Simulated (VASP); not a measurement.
Here is a VASP 6.6.1 calculation.

INCAR

```
  ALGO = Normal
  EDIFF = 1E-7
  ENCUT = 520
  GGA = PE
  ISIF = 2
  ISMEAR = 0
  ISPIN = 2
  LASPH = True
  LCHARG = True
  LELF = True
  LMAXMIX = 6
  LORBIT = 11
  LREAL = False
  LVHAR = True
  LWAVE = False
  MAGMOM = 0 0
  NBANDS = 23
  NELM = 100
  PREC = Accurate
  SIGMA = 0.05
```

File KPOINTS:

```
k-points
0
Gamma
  7 7 7
```

The input POSCAR:

```
GdO
1.0
    2.8018137600      0.0000000000      0.0000000000
    0.0000000000      2.8018137600      0.0000000000
    0.0000000000      0.0000000000      2.8018137600
Gd O
1 1
Direct
    0.0000000000      0.0000000000      0.0000000000
    0.5000000000      0.5000000000      0.5000000000
```

Potentials or basis: VASP PAW PBE potentials, release 64 (Gd, O).

Command:

```bash
$ cat potpaw_PBE.64/Gd/POTCAR potpaw_PBE.64/O/POTCAR > POTCAR
$ mpirun -np 1 vasp_std > vasp.out
```

Predict the net moment.

0.98 μB per cell.

What does it give for the pressure?

42.9 GPa.

Predict the band gap on the k mesh.

none (metal or under the smearing width).

Estimate the site moments.

Gd +0.94; O -0.01 μB.

Caveat: the pressure on the cell as given is tens of GPa; spin-orbit coupling is left out, which moves the levels of the heavy elements; a cell with one magnetic atom can't hold antiferromagnetic order, which such compounds often take; without U or exact exchange the f levels are misplaced, which can close gaps and shift moments and volumes. With open d or f shells a metallic result of PBE can be an artefact of self-interaction; +U or a hybrid may open a gap.

Run time: the PBE single point behind this (2 atoms in its input) took 45 s (wall time) on one MPI rank of Intel Xeon Platinum 8488C (Sapphire Rapids). The host was shared with other jobs.
